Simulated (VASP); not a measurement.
Method: PBE GGA, VASP's PBE PAW potentials (set 64) (plane waves; VASP).

VASP ran on this input.

### POSCAR
```
HoBr3
1
    5.4089080000     0.0000000000     0.0000000000
    0.0000000000     5.4089080000     0.0000000000
    0.0000000000     0.0000000000     5.4089080000
Ho Br
1 3
Direct
  0.0000000000   0.0000000000   0.0000000000
  0.5000000000   0.0000000000   0.0000000000
  0.0000000000   0.0000000000   0.5000000000
  0.0000000000   0.5000000000   0.0000000000
```

### KPOINTS
```
Automatic mesh
0
Gamma
3 3 3
0 0 0
```

### INCAR
```
# general
SYSTEM =HoBr3
PREC   =Accurate
ENCUT  =300
LREAL  =F
LASPH  =T

# electronic loop
EDIFF  =1E-6
NELM   =100
ALGO   =Normal
LMAXMIX=6

# smearing
ISMEAR =0
SIGMA  =0.1

# functional
GGA    =PE

# spin
ISPIN  =2
MAGMOM =4.0 3*0.0

# ions
IBRION =2
NSW    =50
ISIF   =3
EDIFFG =-0.01

# output
LWAVE  =F
LCHARG =F
LORBIT =11
```

POTCAR, in this order: Ho Br (PBE.64 set). Program: vasp_std.

What VASP printed:

OUTCAR:
```
 ion  position               nearest neighbor table
   1  0.000  0.000  0.000-   2 2.70   3 2.70   4 2.70   3 2.70   4 2.70   2 2.70
   2  0.500  0.000  0.000-   1 2.70   1 2.70
   3  0.000  0.000  0.500-   1 2.70   1 2.70
   4  0.000  0.500  0.000-   1 2.70   1 2.70
  LATTYP: Found a simple cubic cell.
 ALAT       =     5.4089080000
 Subroutine PRICEL returns:
 Original cell was already a primitive cell.
 Subroutine GETGRP returns: Found 48 space group operations
The static configuration has the point symmetry O_h .
The dynamic configuration has the point symmetry O_h .
The overall configuration has the point symmetry O_h .
 Subroutine INISYM returns: Found 48 space group operations
 Subroutine IBZKPT returns following result:
 Found      4 irreducible k-points:

 Following reciprocal coordinates:
            Coordinates               Weight
  0.000000  0.000000  0.000000      1.000000
  0.333333  0.000000  0.000000      6.000000
  0.333333  0.333333  0.000000     12.000000
  0.333333  0.333333  0.333333      8.000000
   k-points           NKPTS =      4   k-points in BZ     NKDIM =      4   number of bands    NBANDS=     27
   number of dos      NEDOS =    301   number of ions     NIONS =      4
...
```

**OSZICAR**
```
...
DAV:  81    -0.181990517234E+02    0.99570E-02   -0.31614E-03   526   0.632E-01    0.263E+00
DAV:  82    -0.182312896745E+02   -0.32238E-01   -0.19012E-02   584   0.321E+00    0.317E+00
DAV:  83    -0.182438600276E+02   -0.12570E-01   -0.70326E-03   594   0.167E+00    0.310E+00
DAV:  84    -0.182508518065E+02   -0.69918E-02   -0.20144E-03   632   0.113E+00    0.310E+00
DAV:  85    -0.182684873017E+02   -0.17635E-01   -0.71002E-03   501   0.291E+00    0.379E+00
DAV:  86    -0.182627723438E+02    0.57150E-02   -0.37118E-03   636   0.116E+00    0.390E+00
DAV:  87    -0.182230881709E+02    0.39684E-01   -0.12192E-01   502   0.141E+01    0.337E+00
DAV:  88    -0.182656022131E+02   -0.42514E-01   -0.14833E-01   616   0.516E+00    0.526E+00
DAV:  89    -0.182188445245E+02    0.46758E-01   -0.48904E-01   499   0.817E+00    0.331E+00
DAV:  90    -0.182231449596E+02   -0.43004E-02   -0.20974E-02   547   0.313E+00    0.321E+00
DAV:  91    -0.182318513067E+02   -0.87063E-02   -0.25131E-02   467   0.275E+00    0.320E+00
DAV:  92    -0.182265340608E+02    0.53172E-02   -0.22023E-01   456   0.769E+00    0.378E+00
DAV:  93    -0.182250261475E+02    0.15079E-02   -0.55206E-03   634   0.122E+00    0.352E+00
DAV:  94    -0.182231585981E+02    0.18675E-02   -0.11994E-03   535   0.825E-01    0.347E+00
DAV:  95    -0.182213014902E+02    0.18571E-02   -0.11930E-02   505   0.237E+00    0.320E+00
DAV:  96    -0.182252095706E+02   -0.39081E-02   -0.15628E-02   608   0.211E+00    0.300E+00
DAV:  97    -0.182260311678E+02   -0.82160E-03   -0.28716E-03   545   0.406E-01    0.292E+00
DAV:  98    -0.182222791812E+02    0.37520E-02   -0.11929E-02   486   0.175E+00    0.278E+00
DAV:  99    -0.182270959635E+02   -0.48168E-02   -0.13787E-02   472   0.212E+00    0.275E+00
DAV: 100    -0.182252402528E+02    0.18557E-02   -0.19070E-03   482   0.691E-01
   2 F= -.18225240E+02 E0= -.18224605E+02  d E =-.136756E+00  mag=    -4.0001
       N       E                     dE             d eps       ncg     rms          rms(c)
DAV:   1    -0.183776029270E+02   -0.15051E+00   -0.14778E+00   503   0.213E+01    0.828E+00
DAV:   2    -0.188443867571E+02   -0.46678E+00   -0.80964E-01   489   0.431E+01    0.268E+01
DAV:   3    -0.182804080743E+02    0.56398E+00   -0.17132E+01   472   0.375E+01    0.549E+00
DAV:   4    -0.184160061136E+02   -0.13560E+00   -0.23302E-01   529   0.282E+00    0.476E+00
DAV:   5    -0.183992598104E+02    0.16746E-01   -0.17539E-02   700   0.160E+00    0.376E+00
DAV:   6    -0.183447427719E+02    0.54517E-01   -0.11402E-02   552   0.498E+00    0.314E+00
DAV:   7    -0.183029929046E+02    0.41750E-01   -0.14625E-02   583   0.483E+00    0.251E+00
DAV:   8    -0.182855701962E+02    0.17423E-01   -0.69915E-03   682   0.246E+00    0.226E+00
DAV:   9    -0.182953402306E+02   -0.97700E-02   -0.52919E-03   675   0.147E+00    0.242E+00
DAV:  10    -0.182986456323E+02   -0.33054E-02   -0.50808E-04   719   0.426E-01    0.249E+00
DAV:  11    -0.182817517497E+02    0.16894E-01   -0.28644E-03   502   0.247E+00    0.223E+00
DAV:  12    -0.182410784111E+02    0.40673E-01   -0.29939E-02   517   0.775E+00    0.140E+00
DAV:  13    -0.182307952550E+02    0.10283E-01   -0.34597E-02   640   0.498E+00    0.648E-01
DAV:  14    -0.182317167013E+02   -0.92145E-03   -0.12783E-02   624   0.102E+00    0.634E-01
DAV:  15    -0.182320424580E+02   -0.32576E-03   -0.37563E-03   655   0.865E-01    0.825E-01
DAV:  16    -0.182320367433E+02    0.57147E-05   -0.34289E-04   599   0.166E-01    0.692E-01
DAV:  17    -0.182320055284E+02    0.31215E-04   -0.38513E-04   524   0.479E-01    0.531E-01
DAV:  18    -0.182320608457E+02   -0.55317E-04   -0.33316E-04   583   0.196E-01    0.536E-01
DAV:  19    -0.182321379746E+02   -0.77129E-04   -0.10673E-03   534   0.660E-01    0.473E-01
DAV:  20    -0.182321247011E+02    0.13274E-04   -0.13197E-04   696   0.115E-01    0.369E-01
DAV:  21    -0.182320336606E+02    0.91041E-04   -0.88617E-04   475   0.639E-01    0.445E-01
DAV:  22    -0.182321869985E+02   -0.15334E-03   -0.14139E-03   502   0.802E-01    0.477E-01
DAV:  23    -0.182323671142E+02   -0.18012E-03   -0.27181E-04   698   0.262E-01    0.540E-01
DAV:  24    -0.182323623867E+02    0.47274E-05   -0.54729E-05   540   0.319E-02    0.483E-01
DAV:  25    -0.182321935162E+02    0.16887E-03   -0.13992E-04   513   0.236E-01    0.427E-01
DAV:  26    -0.182321134024E+02    0.80114E-04   -0.76153E-05   612   0.159E-01    0.328E-01
DAV:  27    -0.182320364490E+02    0.76953E-04   -0.13858E-04   485   0.241E-01    0.188E-01
DAV:  28    -0.182320171286E+02    0.19320E-04   -0.81841E-05   669   0.155E-01    0.132E-01
DAV:  29    -0.182320237337E+02   -0.66052E-05   -0.24131E-05   535   0.602E-02    0.131E-01
DAV:  30    -0.182320248059E+02   -0.10722E-05   -0.20384E-06   325   0.103E-02    0.927E-02
DAV:  31    -0.182320229207E+02    0.18852E-05   -0.16247E-06   257   0.219E-02    0.553E-02
DAV:  32    -0.182320189826E+02    0.39381E-05   -0.58583E-06   325   0.507E-02    0.278E-02
DAV:  33    -0.182320174735E+02    0.15092E-05   -0.49919E-06   328   0.444E-02    0.657E-03
DAV:  34    -0.182320176860E+02   -0.21258E-06   -0.95603E-07   239   0.953E-03
   3 F= -.18232018E+02 E0= -.18231959E+02  d E =-.143534E+00  mag=    -4.0001
       N       E                     dE             d eps       ncg     rms          rms(c)
DAV:   1    -0.184375416025E+02   -0.20552E+00   -0.17412E+00   503   0.259E+01    0.805E+00
DAV:   2    -0.189886942072E+02   -0.55115E+00   -0.11341E+00   491   0.511E+01    0.291E+01
DAV:   3    -0.183116358111E+02    0.67706E+00   -0.20581E+01   477   0.442E+01    0.559E+00
DAV:   4    -0.184356841318E+02   -0.12405E+00   -0.26067E-01   544   0.379E+00    0.450E+00
DAV:   5    -0.183989277372E+02    0.36756E-01   -0.19671E-02   745   0.305E+00    0.399E+00
DAV:   6    -0.183688308080E+02    0.30097E-01   -0.76930E-03   650   0.314E+00    0.323E+00
DAV:   7    -0.183138387707E+02    0.54992E-01   -0.15953E-02   549   0.596E+00    0.259E+00
DAV:   8    -0.182840298353E+02    0.29809E-01   -0.13523E-02   608   0.429E+00    0.228E+00
DAV:   9    -0.182853065914E+02   -0.12768E-02   -0.94585E-03   473   0.456E-01    0.233E+00
DAV:  10    -0.182884321135E+02   -0.31255E-02   -0.21027E-04   677   0.479E-01    0.235E+00
DAV:  11    -0.183091357999E+02   -0.20704E-01   -0.35487E-03   510   0.287E+00    0.260E+00
DAV:  12    -0.182439099021E+02    0.65226E-01   -0.55453E-02   507   0.121E+01    0.213E+00
DAV:  13    -0.182449811271E+02   -0.10712E-02   -0.98713E-03   518   0.448E-01    0.249E+00
DAV:  14    -0.182411108620E+02    0.38703E-02   -0.27069E-03   608   0.154E+00    0.262E+00
DAV:  15    -0.182418848160E+02   -0.77395E-03   -0.64101E-02   538   0.721E+00    0.353E+00
DAV:  16    -0.182377272833E+02    0.41575E-02   -0.13803E-02   582   0.197E+00    0.328E+00
DAV:  17    -0.182376071117E+02    0.12017E-03   -0.22633E-03   591   0.266E-01    0.288E+00
DAV:  18    -0.182374068453E+02    0.20027E-03   -0.26556E-04   604   0.910E-02    0.249E+00
DAV:  19    -0.182370205206E+02    0.38632E-03   -0.62134E-04   598   0.239E-01    0.160E+00
DAV:  20    -0.182372205087E+02   -0.19999E-03   -0.13292E-04   695   0.202E-01    0.142E+00
DAV:  21    -0.182360868103E+02    0.11337E-02   -0.40490E-03   547   0.129E+00    0.727E-01
DAV:  22    -0.182363324592E+02   -0.24565E-03   -0.10393E-03   564   0.670E-01    0.609E-01
DAV:  23    -0.182365810796E+02   -0.24862E-03   -0.44786E-04   700   0.400E-01    0.462E-01
DAV:  24    -0.182361742287E+02    0.40685E-03   -0.85019E-04   544   0.601E-01    0.345E-01
DAV:  25    -0.182360687414E+02    0.10549E-03   -0.60799E-04   631   0.475E-01    0.200E-01
DAV:  26    -0.182360981016E+02   -0.29360E-04   -0.16959E-04   670   0.209E-01    0.163E-01
DAV:  27    -0.182360992296E+02   -0.11280E-05   -0.26158E-05   519   0.274E-02    0.126E-01
DAV:  28    -0.182361120688E+02   -0.12839E-04   -0.14260E-05   459   0.920E-02    0.105E-01
DAV:  29    -0.182360945109E+02    0.17558E-04   -0.28952E-05   496   0.112E-01    0.567E-02
DAV:  30    -0.182360895544E+02    0.49565E-05   -0.20753E-05   540   0.901E-02    0.224E-02
DAV:  31    -0.182360904520E+02   -0.89759E-06   -0.38357E-06   436   0.271E-02
   4 F= -.18236090E+02 E0= -.18236054E+02  d E =-.147607E+00  mag=    -4.0001
```

OUTCAR:
```
------------------------ aborting loop because EDIFF is reached ----------------------------------------
  FORCE on cell =-STRESS in cart. coord.  units (eV):
  Direction    XX          YY          ZZ          XY          YZ          ZX
  --------------------------------------------------------------------------------------
  Total       -0.0232285     -0.0232285     -0.0232285     -0.0000000     -0.0000000     -0.0000000
  in kB       -0.2146863     -0.2146863     -0.2146863     -0.0000000     -0.0000000     -0.0000000
  external PRESSURE =      -0.2146863 kB  Pullay stress =       0.0000000 kB
  volume of cell :      173.35
      direct lattice vectors                 reciprocal lattice vectors
     5.575824135 -0.000000000 -0.000000000     0.179345685  0.000000000  0.000000000
    -0.000000000  5.575824135 -0.000000000     0.000000000  0.179345685  0.000000000
    -0.000000000 -0.000000000  5.575824135     0.000000000  0.000000000  0.179345685
 POSITION                                       TOTAL-FORCE (eV/Angst)
 -----------------------------------------------------------------------------------
      0.00000      0.00000      0.00000        -0.000000     -0.000000      0.000000
      2.78791     -0.00000     -0.00000         0.000000      0.000000      0.000000
     -0.00000     -0.00000      2.78791         0.000000      0.000000      0.000000
     -0.00000      2.78791     -0.00000         0.000000      0.000000      0.000000
 -----------------------------------------------------------------------------------
    total drift:                                0.000000      0.000000     -0.000000
  FREE ENERGIE OF THE ION-ELECTRON SYSTEM (eV)
  ---------------------------------------------------
  free  energy   TOTEN  =       -18.2360904520 eV

  energy  without entropy=      -18.2360175958  energy(sigma->0) =      -18.23605402

 total charge

# of ion       s       p       d       f       tot
--------------------------------------------------
    1        2.052   5.750   0.388  10.163  18.354
    2        1.602   3.289   0.006   0.000   4.896
    3        1.602   3.289   0.006   0.000   4.896
    4        1.602   3.289   0.006   0.000   4.896
--------------------------------------------------
tot          6.857  15.617   0.405  10.163  33.042

 magnetization (x)

# of ion       s       p       d       f       tot
--------------------------------------------------
    1       -0.002   0.023  -0.019  -3.740  -3.737
    2       -0.002  -0.047  -0.000   0.000  -0.049
    3       -0.002  -0.047  -0.000   0.000  -0.049
    4       -0.002  -0.047  -0.000   0.000  -0.049
--------------------------------------------------
tot         -0.007  -0.117  -0.020  -3.740  -3.884

 reached required accuracy - stopping structural energy minimisation
```
(Selected blocks of OUTCAR.)

File CONTCAR:
```
HoBr3
   1.00000000000000
     5.5758241354549281   -0.0000000000000000   -0.0000000000000000
    -0.0000000000000000    5.5758241354549281   -0.0000000000000000
    -0.0000000000000000   -0.0000000000000000    5.5758241354549281
  Ho              Br
     1     3
Direct
     0.0000000000000000    0.0000000000000000    0.0000000000000000
     0.5000000000000000    0.0000000000000000    0.0000000000000000
     0.0000000000000000    0.0000000000000000    0.5000000000000000
     0.0000000000000000    0.5000000000000000    0.0000000000000000
```

At this cut-off the stress carries a Pulay error, which pulls relaxed volumes low. Energy and stress use the plane-wave basis of the starting cell. The second ionic step stopped at NELM = 100 before its electronic loop had converged, so its energy and stress aren't reliable; the last two steps did converge. Only Ho was given a starting moment, which makes the order ferromagnetic with one Ho per cell. The total moment ended at -4 μB although Ho was started at +4; without spin–orbit coupling the overall sign has no meaning. Other spin orders were not tried in this run.

The structure was generated: HoBr3 was put into an ordered model structure, which need not be its known phase. This run relaxes it. Symmetry was kept, so distortions that lower it aren't found. The run is one of a series of settings (EDIFFG = -0.01, IBRION = 2, ISIF = 3, NSW = 50 against the base run), some of them coarse on purpose.
